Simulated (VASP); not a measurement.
Data:

```yaml
crystal:
  lattice:
    - [0.00000, 1.81272, 1.81272]
    - [1.86710, 0.00000, 1.81272]
    - [1.86710, 1.81272, 0.00000]
  atoms:
    - { symbol: B, position: [0.00000, 0.00000, 0.00000] }
    - { symbol: N, position: [0.25000, 0.25000, 0.25000] }
```

Method: PBE GGA, VASP's PBE PAW potentials (set 64) (plane waves; VASP). Settings: 600 eV cut-off, 12×12×12 Γ-centred mesh, Gaussian smearing of 0.050 eV, potentials B N.

Problem. Estimate the energy per atom (σ→0), pressure.

Solution. 
```json
{
 "energy per atom (σ→0)": "-8.715 eV/atom",
 "pressure": "-10.72 GPa"
}
```

The absolute energy has meaning only against runs of the same code, potentials and settings.

The compound is BN in the zinc blende structure. This cell was strained or had an atom moved on purpose.
